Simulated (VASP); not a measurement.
Level of theory: PBE GGA, VASP's PBE PAW potentials (set 64) (plane waves; VASP).

A VASP calculation is set up with these files.

File POSCAR:
```
Pt
2.0160910
  0.0000000000   1.0000000000   0.9937879788
  0.9704626428   0.0000000000   0.9937879788
  0.9704626428   1.0000000000   0.0000000000
Pt
1
Direct
  0.0000000000   0.0000000000   0.0000000000
```

INCAR:
```
! general
SYSTEM =Pt
PREC   =Accurate
ENCUT  =400
LREAL  =.False.
LASPH  =.True.
NELECT =9.98

! electronic loop
EDIFF  =1E-6
NELM   =100
ALGO   =Normal
LMAXMIX=6

! smearing
ISMEAR =0
SIGMA  =0.05

! functional
GGA    =PE

! ions
ISIF   =2

! output
LWAVE  =.False.
LCHARG =.False.
```

### KPOINTS
```
Automatic mesh
0
Gamma
14 14 14
0 0 0
```

POTCAR, in this order: Pt (PBE.64 set). Program: vasp_std.

The resulting files:

### OSZICAR
```
       N       E                     dE             d eps       ncg     rms          rms(c)
DAV:   1     0.242915530465E+02    0.24292E+02   -0.41549E+03  9010   0.719E+02
DAV:   2    -0.644213830642E+01   -0.30734E+02   -0.29132E+02  8037   0.155E+02
DAV:   3    -0.670887955754E+01   -0.26674E+00   -0.26429E+00  9029   0.143E+01
DAV:   4    -0.670974891262E+01   -0.86936E-03   -0.86924E-03  8662   0.869E-01
DAV:   5    -0.670975500671E+01   -0.60941E-05   -0.60950E-05  8707   0.671E-02    0.112E+01
DAV:   6    -0.634612015470E+01    0.36363E+00   -0.10299E+00  7887   0.905E+00    0.587E+00
DAV:   7    -0.631172932517E+01    0.34391E-01   -0.14059E-01  8368   0.327E+00    0.246E+00
DAV:   8    -0.630867025495E+01    0.30591E-02   -0.35125E-03  8259   0.560E-01    0.481E-01
DAV:   9    -0.630853810186E+01    0.13215E-03   -0.40960E-05  8125   0.662E-02    0.173E-02
DAV:  10    -0.630854259446E+01   -0.44926E-05   -0.19244E-06  8800   0.143E-02    0.295E-03
DAV:  11    -0.630854264080E+01   -0.46337E-07   -0.51508E-08  4117   0.216E-03
   1 F= -.63085426E+01 E0= -.63073771E+01  d E =-.233109E-02
```

OUTCAR:
```
------------------------ aborting loop because EDIFF is reached ----------------------------------------
  FORCE on cell =-STRESS in cart. coord.  units (eV):
  Direction    XX          YY          ZZ          XY          YZ          ZX
  --------------------------------------------------------------------------------------
  Total       -0.5096575     -0.7914024     -0.7203007      0.0000000      0.0000000      0.0000000
  in kB      -51.6601916    -80.2185884    -73.0115374      0.0000000      0.0000000      0.0000000
  external PRESSURE =     -68.2967725 kB  Pullay stress =       0.0000000 kB
  volume of cell :       15.81
      direct lattice vectors                 reciprocal lattice vectors
     0.000000000  2.016091000  2.003567000    -0.255553040  0.248004678  0.249554919
     1.956541000  0.000000000  2.003567000     0.255553040 -0.248004678  0.249554919
     1.956541000  2.016091000  0.000000000     0.255553040  0.248004678 -0.249554919
 POSITION                                       TOTAL-FORCE (eV/Angst)
 -----------------------------------------------------------------------------------
      0.00000      0.00000      0.00000         0.000000      0.000000     -0.000000
 -----------------------------------------------------------------------------------
    total drift:                                0.000000     -0.000000      0.000000
  FREE ENERGIE OF THE ION-ELECTRON SYSTEM (eV)
  ---------------------------------------------------
  free  energy   TOTEN  =        -6.3085426408 eV

  energy  without entropy=       -6.3062115525  energy(sigma->0) =       -6.30737710
```
(Selected blocks of OUTCAR.)

The cell is charged, with a uniform compensating background.

The crystal is fcc Pt with its lattice strained to face-centred orthorhombic. The cell was not relaxed at this level. The run is one of a series of settings (ISMEAR = 0, NELECT = 9.98, SIGMA = 0.05 against the base run), some of them coarse on purpose.
